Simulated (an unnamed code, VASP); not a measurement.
# Cross-check of SiSe2 between VASP and the unnamed code, part 2 of 2

Wanted: the spread between two codes on one cell, functional and k mesh. The cell is taken from a series of runs on this material, whose earlier steps may have relaxed, scaled, displaced or heated it; both programs get it as it stands.

VASP 6.6.1 and the unnamed code.

So far: The starting structure; VASP: zone-centre phonons, PBE.

## Step 3: unnamed code: zone-centre phonons, PBE

Level of this step: the unnamed code beside VASP: Kohn-Sham DFT, plane waves, PBE (unnamed code).

The unnamed code runs on its PAW soft_1 files.

The same cell, functional, mesh and smearing now go to the unnamed code, which takes its cutoff from its data sets.

Contents of input.yaml:

```yaml
crystal:
  lattice:
    - [3.4359137026, 0.0, 0.0]
    - [-1.7179568513, 2.9755885516, 0.0]
    - [0.0, 0.0, 30.46]
  atoms:
    - { symbol: Si, position: [0.3333333333, 0.6666666667, 0.3282994091] }
    - { symbol: Se, position: [0.6666666667, 0.3333333333, 0.3806015592] }
    - { symbol: Se, position: [0.6666666667, 0.3333333333, 0.275997259] }
  periodic: [true, true, false]
kpoints:
  mp_grid: { grid: [15, 15, 1] }
hamiltonian:
  xc: pbe
  pseudopotentials: { kind: paw, paw: { folder: soft_1 } }
scf:
  occupations: { method: methfessel_paxton, width: 0.2 }
output:
  eigenvalues: true
phonons:
  method: dfpt
```

Command:

```console
$ dft run input.yaml --threads 4 --pin off --max-ram 16384MiB --backend cpu --events-out ev --progress --plain --runs-dir out
```

Numbers of over 12 decimals in the logs are rounded to 6 here.

Log:

```text
Warning: crystal.symmetry: narrowed to the stabiliser of the run's FFT grids — unitary ops 12 → 6. A phonons.method: dfpt run fills in the rows of the dynamical matrix that it does not solve by its symmetry operations, which is exact only for operations that map its FFT grids onto themselves: filled in by any other, the frequencies could depend on the order in which like atoms are typed, or, by more than the grids' own error, on where the crystal sits among the grids' points. Excluded: 6 operations. The run can therefore solve more perturbations, solve them on more k-points, or both, and cost more. [rest of the remark cut]
Engine: dft, aarch64-unknown-linux-gnu
Pseudopotentials: kind: paw
Pseudopotential: Si, paw, valence charge 4, recommended cutoff 420 eV (normal), soft_1/Si.paw
Pseudopotential: Se, paw, valence charge 16, recommended cutoff 420 eV (normal), soft_1/Se.paw
Functional definition: PBE
  parameter kappa = 0.804
  parameter beta = 0.066725
  exchange = pbe_x(kappa = kappa, mu = beta*pi^2/3)
  correlation = pbe_c(beta = beta)
Crystal: 3 atoms, lattice volume = 311.419 Å³
Basis set: ecut = 420 eV, 6065 PW (Γ), exchange–correlation on 48×48×432 points (8 copies of the dense FFT grid, shifted against one another)
Bands: 22, of which v1, the nominal top of the filled ones, is band 18 counted from 1 (17 counted from 0)
Symmetry: 12 space group operations
k-points: 64 of 225 (irreducible under 2 space group operations, time reversal used)
Non-local potential: Si, projectors of the file, l = 0: 2, l = 1: 2, l = 2: 1
Non-local potential: Se, projectors of the file, l = 0: 2, l = 1: 2, l = 2: 3, l = 3: 1
PAW form: soft (Blöchl's): semilocal exchange-correlation on the pseudo side does not see the compensation charge
PAW one-centre angular grid: Si, 110 points (default); XC on 64 Gauss nodes
PAW one-centre angular grid: Se, 590 points (default); XC on 64 Gauss nodes
Initial density: superposition of atomic densities (neutral atoms: chi_scale 0, normalization atom)
Initial wavefunctions: pseudopotential atomic-orbital guess
Functional: x = pbe(κ = 0.804, μ = 0.219515), c = pbe(β = 0.066725)
iter 1 solved again at ethr=1.83e-3 eV; its pass at ethr=3.10e-3 eV (dr2=6.58e-1 eV) is discarded
SCF iter   1: F=—  HF=-11573.929997 eV  |F-HF|=—  |Δ(HF+E_count)|=         —  Δρ=1.41e-2  dr2=6.63e-1  ethr=1.83e-3  ⟨swp⟩=1.3  Hψ=11898  notcnv=0
preconditioner: auto → LDOS  [metal: Δε(μ)=0.079 eV  Ē_g=9.448 eV  σ=0.200 eV  W_gap=0.31  n_scr=18 (ndim 8)  ℏωp=8.4 eV  f_vac=0.762  D(μ)=1.23/eV (n_scr^D=8)  β→1.0]
SCF iter   2: F=—  HF=-11573.794225 eV  |F-HF|=—  |Δ(HF+E_count)|=   1.36e-1  S|Δr|=    0.00e0  Δρ=4.24e-3  dr2=1.00e-1  ethr=1.83e-3  ⟨swp⟩=3.3  Hψ=3018  notcnv=0
SCF iter   3: F=—  HF=-11573.773693 eV  |F-HF|=—  |Δ(HF+E_count)|=   2.05e-2  S|Δr|=    0.00e0  Δρ=1.63e-3  dr2=2.08e-2  ethr=2.79e-4  ⟨swp⟩=3.9  Hψ=3611  notcnv=0
SCF iter   4: F=—  HF=-11573.767908 eV  |F-HF|=—  |Δ(HF+E_count)|=   5.78e-3  S|Δr|=    0.00e0  Δρ=3.80e-4  dr2=9.37e-4  ethr=5.77e-5  ⟨swp⟩=3.1  Hψ=2403  notcnv=0
SCF iter   5: F=—  HF=-11573.767655 eV  |F-HF|=—  |Δ(HF+E_count)|=   2.53e-4  S|Δr|=    0.00e0  Δρ=8.20e-5  dr2=5.26e-5  ethr=2.60e-6  ⟨swp⟩=3.5  Hψ=3117  notcnv=0
SCF iter   6: F=—  HF=-11573.767655 eV  |F-HF|=—  |Δ(HF+E_count)|=   2.65e-7  S|Δr|=    0.00e0  Δρ=1.78e-5  dr2=1.40e-6  ethr=1.46e-7  ⟨swp⟩=3.9  Hψ=3234  notcnv=0
SCF iter   7: F=—  HF=-11573.767658 eV  |F-HF|=—  |Δ(HF+E_count)|=   3.23e-6  S|Δr|=    0.00e0  Δρ=3.80e-6  dr2=5.20e-8  ethr=3.90e-9  ⟨swp⟩=3.0  Hψ=3138  notcnv=0
SCF iter   8: F=—  HF=-11573.767658 eV  |F-HF|=—  |Δ(HF+E_count)|=   1.53e-7  S|Δr|=    0.00e0  Δρ=7.70e-7  dr2=2.01e-9  ethr=1.44e-10  ⟨swp⟩=4.0  Hψ=3456  notcnv=0
SCF iter   9: F=—  HF=-11573.767658 eV  |F-HF|=—  |Δ(HF+E_count)|=   1.70e-8  S|Δr|=    0.00e0  Δρ=1.37e-7  dr2=7.15e-11  ethr=5.58e-12  ⟨swp⟩=2.7  Hψ=2121  notcnv=0
SCF iter  10: F=-11573.767658 eV  HF=-11573.767658 eV  |F-HF|=7.82e-11  |Δ(HF+E_count)|=  6.58e-10  S|Δr|=    0.00e0  Δρ=1.57e-8  dr2=7.83e-13  ethr=1.00e-12  ⟨swp⟩=15.8  Hψ=11073  notcnv=0
SCF 1 converged in 10 iterations: F = -11573.767658 eV  dr2 = 7.83e-13
  greatest PAW one-centre occupation: 1.000 electrons in one spin orbital (limit 2), on the Se atom at site 2 (counted from 0), in its partial waves of l = 2
DFPT response loops at Γ: preconditioner auto → none (partly filled bands, converged f_vac=0.765); β = 0.50; Broyden in place of MSR1
SCF converged after 10 iterations
Stability not checked: this state was not tested for a lower state beside it, because cold or Methfessel-Paxton smearing, or corrected tetrahedra, fill the levels in a way that the test cannot read (fill_not_monotonic; see scf.lower_state_search)
Free energy (F): -11573.767658 eV
Harris-Foulkes:  -11573.767658 eV  (|F-HF|=7.82e-11)
Internal energy: -11573.765128 eV  (E = F + TS)
E sigma→0 (E₀):  -11573.767026 eV
Entropy (-TS):   -0.002530 eV (-0.843 meV/atom)
Fermi energy:    -5.212870 eV
--- Per-component energies (eV) ---
  E_band       = -1237.629331
  E_kinetic    = 262.575449
  E_local      = -71974.912572  (includes V_loc(G=0)·N_el)
  E_nonlocal   = -687.540674
  E_hartree    = 35884.229430
  E_xc         = -226.394296
  E_vxc        = -228.230066  (∫ρ·V_xc dr)
  E_paw        = -4771.356604  (= ΣΔE_a)
  E_vpaw       = -377.979550  (= ΣTr[D̂ρ^β])
  E_aug_tail   = -0.000759  (compensation charges beyond the density's cutoff)
  E_ewald      = 29939.634898
  E_smearing   = -0.002530  (= −TS)
  E_closure    = -0.000000  (closes the sum)
  Σ components = -11573.767658   (vs F -11573.767658, Δ=0.00e0)
--- Band table (eV; the first three rows and the last of 64) ---
  k-point 0: bands = [... 14 lower, -6.1868, -6.1868, -4.8014, -4.8014, -4.0614, -1.7275, -1.7275, -1.1110]
  k-point 1: bands = [... 14 lower, -6.8100, -6.3169, -5.2270, -4.8800, -3.6566, -1.8717 (-1.8717°), -1.5630, -0.8479]
  k-point 2: bands = [... 14 lower, -7.6541, -6.6390, -6.1270, -5.0890, -3.3642, -2.0107, -1.1719, -0.4240]
  k-point 63: bands = [... 14 lower, -9.8546, -9.5841, -7.4891, -6.1083, -4.3019, -2.3372, -0.5268, -0.0214]
  ° read free of the cell's end (the report's vacuum.weakly_bound_levels)
--- Phonons (Γ-DFPT): 6 representative perturbations + reference, on 64 of 225 k-points (Σ response iterations 23) ---
  ASR residual: 1.576e-5 → 0.000e0 eV/Å²; symmetrization residual: 6.315e-6 eV/Å²
  The last average, over the group as it would stand without the narrowing to the FFT grids, took up to 7.695e-7 eV/Å² of the zone centre's force constants
  ASR residual per site (eV/Å²): 1.58e-5 3.35e-6 1.97e-6
  Γ frequencies (cm⁻¹): -106.71 -106.71 0.00 0.00 0.00 202.08 202.08 215.96 355.86
  non-analytic LO–TO correction: not included (Born effective charges unavailable; polar crystals: no LO–TO splitting at Γ)
```

The job ended after 80 s (4 threads of Arm Neoverse V1, shared host; peak memory 1.7 GiB).

## Step 4: Differences

Known differences besides the potentials themselves: the unnamed code cuts the interaction across the vacuum, VASP repeats the sheet without a dipole correction; the data sets hold 36 valence electrons in the unnamed code (on its PAW soft_1 files) and 16 in VASP; the cutoff is 420 eV in the unnamed code and 500 eV in VASP. Total energies have different zeros and are not compared.

Both answers:

| quantity | unnamed code | VASP | difference |
| --- | --- | --- | --- |
| optical mode 1 to 2 (imaginary, printed as negative) (cm⁻¹) | -106.7 | -106.7 | 0.0 |
| optical mode 3 to 4 (cm⁻¹) | 202.1 | 203.0 | -0.47 % |
| optical mode 5 (cm⁻¹) | 216.0 | 216.6 | -0.28 % |
| optical mode 6 (cm⁻¹) | 355.9 | 355.8 | +0.02 % |

Modes are paired by rising frequency, not by their patterns, so a pair may set unlike modes beside each other; they are those without the splitting of longitudinal modes. Where the cell holds vacuum, a pressure given here is an average over it and none of the material.

## Step 5: Outcome

| Quantity | Value |
| --- | --- |
| r.m.s. difference of the optical zone-centre modes, each program's sorted by frequency (zone-centre phonons, PBE) | 0.60 cm⁻¹ |

In words: The r.m.s. difference of the optical zone-centre modes, each program's sorted by frequency is 0.60 cm⁻¹ (zone-centre phonons, PBE). The data sets hold unlike numbers of valence electrons (36 in the unnamed code and 16 in VASP), so part of the differences may come from the potentials. Such differences can come from data sets, numerical settings and the points named under the comparisons, not from the functional's error against experiment.

[Lines on the potential files, build, host, timing and source positions are cut from VASP's logs without a mark.]

[Logs are printed without paths, hosts, clocks, repeated set-up lines and the standing remarks that a program may print on its own settings, such as how far it seeks lower states.]

[Hosts, paths, dates, database ids (printed as entryN), source tags and the programs' standing remarks are cut or masked in the printed files.]

[VASP runs that did not converge can be left out without a line of their own.]
